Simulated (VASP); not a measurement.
OSZICAR of a VASP run on GaSe (relaxed from the beta-GaS structure, space group P6_3/mmc):

**OSZICAR**
```
       N       E                     dE             d eps       ncg     rms          rms(c)
DAV:   1     0.672092406933E+03    0.67209E+03   -0.30164E+04  1306   0.193E+03
DAV:   2     0.806975472450E+02   -0.59139E+03   -0.57698E+03  1387   0.525E+02
DAV:   3    -0.238389063059E+02   -0.10454E+03   -0.10132E+03  1537   0.163E+02
DAV:   4    -0.306261167325E+02   -0.67872E+01   -0.67447E+01  1521   0.443E+01
DAV:   5    -0.308521944269E+02   -0.22608E+00   -0.22562E+00  1562   0.767E+00    0.717E+00
DAV:   6    -0.303927031819E+02    0.45949E+00   -0.89808E-01  1767   0.132E+01    0.439E+00
DAV:   7    -0.303330952635E+02    0.59608E-01   -0.69840E-01  1417   0.390E+00    0.777E-01
DAV:   8    -0.303353187423E+02   -0.22235E-02   -0.97277E-02  1442   0.306E+00    0.404E-01
DAV:   9    -0.303375353641E+02   -0.22166E-02   -0.14492E-02  1522   0.104E+00    0.166E-01
DAV:  10    -0.303375844844E+02   -0.49120E-04   -0.21905E-03  1653   0.308E-01    0.771E-02
DAV:  11    -0.303378416928E+02   -0.25721E-03   -0.64329E-04  1440   0.103E-01    0.206E-02
DAV:  12    -0.303378718600E+02   -0.30167E-04   -0.79169E-05  1468   0.605E-02    0.251E-02
DAV:  13    -0.303378860729E+02   -0.14213E-04   -0.33584E-05  1384   0.304E-02    0.626E-03
DAV:  14    -0.303378849176E+02    0.11553E-05   -0.71420E-06  1532   0.226E-02    0.281E-03
DAV:  15    -0.303378852143E+02   -0.29669E-06   -0.89671E-07   901   0.618E-03
   1 F= -.30337885E+02 E0= -.30337885E+02  d E =-.303658E-11
```

Q: Which electronic solver shows in the log?

A: It is blocked Davidson (ALGO = Normal, or the opening steps of other solvers). The INCAR had ALGO = Normal.

Q: Can the final energy be trusted as converged?

A: The calculation finished and met its thresholds. It stopped with EDIFF = 1E-6, NELM = 100 (PBE GGA, plane waves, VASP's PBE PAW potentials (set 64)). Without a dispersion term in the relaxation, distances and binding between the weakly bound layers, chains or molecules are unreliable, and so is what depends on them.

The structure was generated: GaSe was put into the beta-GaS type (P6_3/mmc), a phase also known from measurement. It was relaxed first, which changed the volume by +23 %.
